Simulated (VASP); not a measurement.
The input files of a VASP run:

**KPOINTS**
```
Automatic
0
gamma
 7 7 4
0 0 0
```

INCAR:
```
! general
SYSTEM   =  TiS2
PREC     =  Accurate
ENCUT    =  520   ! plane-wave cut-off (eV)
LREAL    =  .FALSE.
LASPH    =  .TRUE.

! electronic loop
EDIFF    =  1E-6   ! SCF stop (eV)
NELM     =  100
ALGO     =  Normal   ! blocked Davidson
LMAXMIX  =  4   ! l cut-off of mixed one-centre charges
LMIXTAU  =  .TRUE.

! smearing
ISMEAR   =  0   ! Gaussian
SIGMA    =  0.05

! functional
METAGGA  =  R2SCAN

! ions
IBRION   =  2
NSW      =  60   ! most ionic steps
ISIF     =  3   ! ions, shape and volume
EDIFFG   =  -0.02

! output
LWAVE    =  .FALSE.
LCHARG   =  .FALSE.
```

**POSCAR**
```
TiS2
1
    1.7092302276    -2.9604739706    -0.0000000000
    1.7092302276     2.9604739706     0.0000000000
   -0.0000000000     0.0000000000     5.9017824995
Ti S
1 2
Direct
  0.0000000000   0.0000000000   0.0000000000
  0.3333330000   0.6666670000   0.2386591824
  0.6666670000   0.3333330000   0.7613408176
```

POTCAR, in this order: Ti_sv S (PBE.64 set). Program: vasp_std.

Problem. Translate this r2SCAN calculation to the unnamed code.

Solution. One equivalent input (not run):
Unnamed-code input:
```yaml
crystal:
  lattice:
    - [1.7092302, -2.9604740, 0.0000000]
    - [1.7092302, 2.9604740, 0.0000000]
    - [0.0000000, 0.0000000, 5.9017825]
  atoms:
    - { symbol: Ti, position: [0.0000000, 0.0000000, 0.0000000] }
    - { symbol: S, position: [0.3333330, 0.6666670, 0.2386592] }
    - { symbol: S, position: [0.6666670, 0.3333330, 0.7613408] }
kpoints:
  mp_grid: { grid: [7, 7, 4] }
hamiltonian:
  xc: r2scan
  pseudopotentials: { kind: paw }
scf:
  occupations: { method: gaussian, width: 0.05 }
  max_iter: 100
relax:
  max_steps: 60
  f_tol: 0.02
  cell: {}
output: { forces: true, stress: true, eigenvalues: true }
```
What does not carry over: each code has its own PAW files, so the cut-off isn't converted (ENCUT is set for VASP's; basis.ecutwfc is left out, and the unnamed code then takes the one that its files recommend); the unnamed code stops its SCF on the density residual and VASP on the energy change (EDIFF).

The compound is TiS2 in the 1T layered structure. This run relaxes it. Symmetry was kept, so distortions that lower it aren't found. The start is the result of an earlier pass.
